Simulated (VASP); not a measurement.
# LaS (P4/mmm) in VASP: relaxation of cell and atoms with PBEsol

Aim: the relaxation of cell and atoms of LaS with PBEsol.

Program: VASP 6.6.1. These are calculated values, not measurements. Logs are shortened: lines on timing, memory, paths and dates and some standing lists are left out, and cuts for length are marked.

## 1. The cell of the first run

The structure is tetragonal, space group P4/mmm (No. 123). Conventional cell: a = 3.340 Å, b = 3.340 Å, c = 4.509 Å, α = 90.00°, β = 90.00°, γ = 90.00°. Within 4.3 Å of La (site symmetry 4/mmm) lie 8 S at 3.27 Å and 4 La at 3.34 Å. Within 4.3 Å of S (site symmetry 4/mmm) lie 8 La at 3.27 Å and 4 S at 3.34 Å.

## 2. Relaxation of cell and atoms, PBEsol

Input file INCAR:

```
SYSTEM = LaS
PREC = Accurate
ENCUT = 600
EDIFF = 1E-6
ISMEAR = -1
SIGMA = 0.1
LREAL = .False.
LASPH = .True.
NELM = 80
ALGO = Normal
ISIF = 3
LWAVE = .False.
LCHARG = .False.
GGA = PS
IBRION = 2
NSW = 80
EDIFFG = -0.03
```

Input file KPOINTS:

```
Automatic mesh
0
Gamma
  7 7 6
  0 0 0
```

Input file POSCAR:

```
LaS
1.0
    3.3400000000      0.0000000000      0.0000000000
    0.0000000000      3.3400000000      0.0000000000
    0.0000000000      0.0000000000      4.5090000000
La S
1 1
Direct
    0.0000000000      0.0000000000      0.0000000000
    0.5000000000      0.5000000000      0.5000000000
```

Potentials or basis: VASP PAW PBE potentials, release 64 (La, S).

Command:

```bash
> cat potpaw_PBE.64/La/POTCAR potpaw_PBE.64/S/POTCAR > POTCAR
> mpirun -np 1 vasp_std > vasp.out
```

OUTCAR:

```text
SYSTEM = LaS
   PREC = Accurate
   ENCUT = 600
   EDIFF = 1E-6
   ISMEAR = -1
   LREAL = .False.
   LASPH = .True.
   NELM = 80
   ISIF = 3
   GGA = PS
   IBRION = 2
   NSW = 80
   EDIFFG = -0.03

 ion  position               nearest neighbor table
   1  0.000  0.000  0.000-
   2  0.500  0.500  0.500-

  LATTYP: Found a simple tetragonal cell.
 ALAT       =     3.3400000000
 C/A-ratio  =     1.3500000000

  Lattice vectors:

 A1 = (   3.3400000000,   0.0000000000,   0.0000000000)
 A2 = (   0.0000000000,   3.3400000000,   0.0000000000)
 A3 = (   0.0000000000,   0.0000000000,   4.5090000000)

Analysis of symmetry for initial positions (statically):
=====================================================================
 Subroutine PRICEL returns:
 Original cell was already a primitive cell.

 Routine SETGRP: Setting up the symmetry group for a
 simple tetragonal supercell.

 Subroutine GETGRP returns: Found 16 space group operations
 (whereof 16 operations were pure point group operations)
 out of a pool of 16 trial point group operations.

The static configuration has the point symmetry D_4h.

Analysis of symmetry for dynamics (positions and initial velocities):
=====================================================================
 Subroutine PRICEL returns:
 Original cell was already a primitive cell.

 Routine SETGRP: Setting up the symmetry group for a
 simple tetragonal supercell.

 Subroutine GETGRP returns: Found 16 space group operations
 (whereof 16 operations were pure point group operations)
 out of a pool of 16 trial point group operations.

The dynamic configuration has the point symmetry D_4h.

 Subroutine INISYM returns: Found 16 space group operations
 (whereof 16 operations are pure point group operations),
 and found     1 'primitive' translations

----------------------------------------------------------------------------------------

                                     Primitive cell

  volume of cell :      50.3006

  direct lattice vectors                    reciprocal lattice vectors
     3.340000000  0.000000000  0.000000000     0.299401198  0.000000000  0.000000000
     0.000000000  3.340000000  0.000000000     0.000000000  0.299401198  0.000000000
     0.000000000  0.000000000  4.509000000     0.000000000  0.000000000  0.221778665

  length of vectors
     3.340000000  3.340000000  4.509000000     0.299401198  0.299401198  0.221778665

  position of ions in fractional coordinates (direct lattice)
     0.000000000  0.000000000  0.000000000
     0.500000000  0.500000000  0.500000000

  ion indices of the primitive-cell ions
   primitive index   ion index
                 1           1
                 2           2

----------------------------------------------------------------------------------------

 KPOINTS: Automatic mesh

Automatic generation of k-mesh.
 Grid dimensions read from file:
 generate k-points for:    7    7    6

 Generating k-lattice:

  Cartesian coordinates                     Fractional coordinates (reciprocal lattice)
     0.042771600  0.000000000  0.000000000     0.142857143  0.000000000  0.000000000
     0.000000000  0.042771600  0.000000000     0.000000000  0.142857143  0.000000000
     0.000000000  0.000000000  0.036963111     0.000000000  0.000000000  0.166666667

  Length of vectors
     0.042771600  0.042771600  0.036963111

  Shift w.r.t. Gamma in fractional coordinates (k-lattice)
     0.000000000  0.000000000  0.000000000

 Subroutine IBZKPT returns following result:
 ===========================================

 Found     40 irreducible k-points:

 Following reciprocal coordinates:
            Coordinates               Weight
  0.000000  0.000000  0.000000      1.000000
  0.142857  0.000000  0.000000      4.000000
  0.285714  0.000000  0.000000      4.000000
  0.428571  0.000000  0.000000      4.000000
  0.142857  0.142857  0.000000      4.000000
  0.285714  0.142857  0.000000      8.000000
[... 16 lines left out ...]
  0.285714  0.000000  0.333333      8.000000
  0.428571  0.000000  0.333333      8.000000
 [... further k-points ...]
   k-points           NKPTS =     40   k-points in BZ     NKDIM =     40   number of bands    NBANDS=     12
   number of dos      NEDOS =    301   number of ions     NIONS =      2
   total plane-waves  NPLWV =  28224
   dimension x,y,z NGX =    28 NGY =   28 NGZ =   36
   dimension x,y,z NGXF=    56 NGYF=   56 NGZF=   72
   ions per type =               1   1
   NGX,Y,Z   is equivalent  to a cutoff of  13.94, 13.94, 13.27 a.u.
   NGXF,Y,Z  is equivalent  to a cutoff of  27.87, 27.87, 26.55 a.u.
 SYSTEM =  LaS
   PREC   = accura    normal or accurate (medium, high low for compatibility)
   ISTART =      0    job   : 0-new  1-cont  2-samecut
   ICHARG =      2    charge: 1-file 2-atom 10-const
   ISPIN  =      1    spin polarized calculation?
   LNONCOLLINEAR =      F non collinear calculations
   LSORBIT =      F    spin-orbit coupling
   LASPH  =      T    aspherical Exc in radial PAW
   ENCUT  =  600.0 eV  44.10 Ry    6.64 a.u.   6.67  6.67  9.01*2*pi/ulx,y,z
   NELM   =     80;   NELMIN=  2; NELMDL= -5     # of ELM steps
   EDIFF  = 0.1E-05   stopping-criterion for ELM
   LREAL  =      F    real-space projection
   EDIFFG = -.3E-01   stopping-criterion for IOM
   NSW    =     80    number of steps for IOM
   IBRION =      2    ionic relax: 0-MD 1-quasi-New 2-CG
   NFREE  =      1    steps in history (QN), initial steepest desc. (CG)
   ISIF   =      3    stress and relaxation
   ISYM   =      2    0-nonsym 1-usesym 2-fastsym
   POTIM  = 0.5000    time-step for ionic-motion
   TEBEG  =    0.0;   TEEND  =   0.0 temperature during run
   PSTRESS=    0.0 pullay stress
   NELECT =      17.0000    total number of electrons
   NUPDOWN=      -1.0000    fix difference up-down
   EMIN   =  10.00;   EMAX   =-10.00  energy-range for DOS
   EFERMI =   0.00;   METHOD = LEGACY
   ISMEAR =    -1;   SIGMA  =   0.10  broadening in eV -4-tet -1-fermi 0-gaus
   EFERMI_NEDOS =   21; number of points for ismear=-14 and -15
   IALGO  =     38    algorithm
   IMIX   =      4    mixing-type and parameters
     AMIX     =   0.40;   BMIX     =  1.00
     AMIX_MAG =   1.60;   BMIX_MAG =  1.00
  volume/ion in A,a.u.               =      25.15       169.72
  Fermi-wavevector in a.u.,A,eV,Ry     =   1.140338  2.154925 17.692603  1.300370
  Thomas-Fermi vector in A             =   2.277040
   LORBIT       =      0    0 simple, 1 ext, 2 COOP (PROOUT), +10 PAW based schemes
   GGA     = PS    functional components
   LHFCALC =     F    Hartree Fock is set to
   AEXX    =    0.0000 exact exchange contribution
   IVDW    =     0    specifies the selected vdW correction
   LEPSILON=     F    determine dielectric tensor
   LRPA    =     F    only Hartree local field effects (RPA)
 conjugate gradient relaxation of ions
 non-spin polarized calculation
  energy-cutoff  :      600.00
  volume of cell :       50.30
 maximum number of plane-waves:      1706
 NGX is ok and might be reduce to    28
   NGX = 13   NGY = 13   NGZ = 19

--------------------------------------- Ionic step        1  -------------------------------------------

 number of electron      16.9999997 magnetization

 Free energy of the ion-electron system (eV)
  ---------------------------------------------------
  ext. energy  EPLUGINS =         0.00000000
  ---------------------------------------------------
  free energy    TOTEN  =       -12.47029718 eV

  energy without entropy =      -12.42014265  energy(sigma->0) =      -12.44521991

 E-fermi :   8.2335     XC(G=0): -10.3099

 val. band max:        8.2139081978   @ k =   0.4286   0.2857   0.1667
 cond. band min:       8.2399442496   @ k =   0.1429   0.1429   0.0000
 fundamental gap:      0.0260360518
 Fermi energy:         8.2334822384

 k-point     1 :       0.0000    0.0000    0.0000
  band No.  band energies     occupation
      1     -25.0088      2.00000
      2      -8.6626      2.00000
      3      -7.7751      2.00000
      4      -7.7751      2.00000
      5      -4.8078      2.00000
      6       5.3522      2.00000
      7       6.6761      2.00000
      8       6.9832      1.99999
      9       7.4023      1.99951
     10       7.4023      1.99951
     11       9.6800      0.00000
     12       9.9647      0.00000
[... 331 lines left out ...]
 k-point    24 :       0.4286    0.0000    0.3333
  band No.  band energies     occupation
      1     -24.7841      2.00000
      2      -9.5823      2.00000
      3      -8.5297      2.00000
      4      -7.5774      2.00000
      5      -4.0319      2.00000
      6       4.0737      2.00000
      7       5.0043      2.00000
      8       7.5981      1.99653
      9       7.8919      1.93637
     10       9.4995      0.00001
     11       9.7130      0.00000
     12       9.8505      0.00000

 [... further k-points ...]
[... 5 lines left out ...]
  --------------------------------------------------------------------------------------
  -------------------------------------------------------------------------------------
  Total        1.0867055      1.0867055     -8.7462543      0.0000000      0.0000000      0.0000000
  in kB       34.6138005     34.6138005   -278.5861448      0.0000000      0.0000000      0.0000000
  external PRESSURE =     -69.7861813 kB  Pullay stress =       0.0000000 kB
[... 201 lines left out ...]
  energy  without entropy=      -13.6144547026  energy(sigma->0) =      -13.63749333

--------------------------------------- Ionic step        7  -------------------------------------------

 number of electron      16.9999999 magnetization

 Free energy of the ion-electron system (eV)
  ---------------------------------------------------
  ext. energy  EPLUGINS =         0.00000000
  ---------------------------------------------------
  free energy    TOTEN  =       -13.66074202 eV

  energy without entropy =      -13.61453067  energy(sigma->0) =      -13.63763634

 E-fermi :  10.3297     XC(G=0): -10.9800

 val. band max:       10.3044227932   @ k =   0.2857   0.1429   0.1667
 cond. band min:      10.3428673546   @ k =   0.2857   0.0000   0.5000
 fundamental gap:      0.0384445614
 Fermi energy:        10.3296964936

 k-point     1 :       0.0000    0.0000    0.0000
  band No.  band energies     occupation
      1     -22.7310      2.00000
      2      -5.9311      2.00000
      3      -5.9101      2.00000
      4      -5.9101      2.00000
      5      -3.7270      2.00000
      6       7.8863      2.00000
      7       7.9162      2.00000
      8       7.9162      2.00000
      9       8.4982      2.00000
     10       8.5070      2.00000
     11      12.1594      0.00000
     12      12.1660      0.00000
[... 331 lines left out ...]
 k-point    24 :       0.4286    0.0000    0.3333
  band No.  band energies     occupation
      1     -22.4821      2.00000
      2      -7.2630      2.00000
      3      -6.8209      2.00000
      4      -5.6252      2.00000
      5      -2.7687      2.00000
      6       5.6599      2.00000
      7       6.4017      2.00000
      8       7.5963      2.00000
      9      10.2177      1.50810
     10      11.8497      0.00000
     11      12.0441      0.00000
     12      12.0957      0.00000

 [... further k-points ...]
[... 5 lines left out ...]
  --------------------------------------------------------------------------------------
  -------------------------------------------------------------------------------------
  Total       -0.0184354     -0.0184354      0.0136262      0.0000000      0.0000000      0.0000000
  in kB       -0.6773956     -0.6773956      0.5006877      0.0000000      0.0000000      0.0000000
  external PRESSURE =      -0.2847012 kB  Pullay stress =       0.0000000 kB
[... 17 lines left out ...]
  FREE ENERGIE OF THE ION-ELECTRON SYSTEM (eV)
  ---------------------------------------------------
  free  energy   TOTEN  =       -13.6607420160 eV

  energy  without entropy=      -13.6145306710  energy(sigma->0) =      -13.63763634

 reached required accuracy - stopping structural energy minimisation
```

Wall time 1.9 min (1 thread of Intel Xeon Platinum 8488C (Sapphire Rapids), shared host); peak memory 0.22 GiB.

What came out:

| Property | Result |
| --- | --- |
| Free energy | -13.6607 eV |
| Relaxed volume | 21.80 Å³/atom |
| Relaxed cell | a = 3.516 Å, b = 3.516 Å, c = 3.528 Å, α = 90.00°, β = 90.00°, γ = 90.00° |
| Space group after relaxing (to 0.1 Å) | Pm-3m (No. 221) |
| Energy gained by relaxing | 595.2 meV/atom |
| Ionic steps | 7 |
| Pressure after relaxing | 0.0 GPa |
| Band gap on the k mesh | zero (an odd number of electrons leaves a band half filled) |

Stress tensor (GPa, compression positive):
```
-0.07  0.00  0.00
 0.00 -0.07  0.00
 0.00  0.00  0.05
```

The path:
```
step  energy change (eV)  largest force (eV/Å)  pressure (GPa)  volume (Å³)
   1              0.0000                0.0000           -6.98        50.30
   2             -1.1558                0.0000            4.02        41.80
   3             -1.1558                0.0000            4.24        41.70
   4             -1.1815                0.0000           -2.13        44.72
   5             -1.1902                0.0000           -0.16        43.66
   6             -1.1902                0.0000           -0.23        43.70
   7             -1.1904                0.0000           -0.03        43.60
```

Final structure:
```
La S
1.0
     3.51554    0.00000    0.00000
     0.00000    3.51554    0.00000
     0.00000    0.00000    3.52805
La S
1 1
Direct
  0.00000 0.00000 0.00000
  0.50000 0.50000 0.50000
```

Levels at points of the mesh, in eV from the Fermi level:
```tsv
k point	band 7	band 8	band 9	band 10	band 11	band 12
(0.00, 0.00, 0.00)	-2.41	-2.41	-1.83	-1.82	1.83	1.84
(0.00, 0.00, 0.50)	-3.35	-3.35	-0.58	0.94	1.68	1.84
```

Caveat: a cell axis changed by over 15 % at a fixed basis, so the end point is rough; the PAW data sets were made with another functional, which shifts forces and pressure a little; spin-orbit coupling is left out, which moves the levels of the heavy elements.
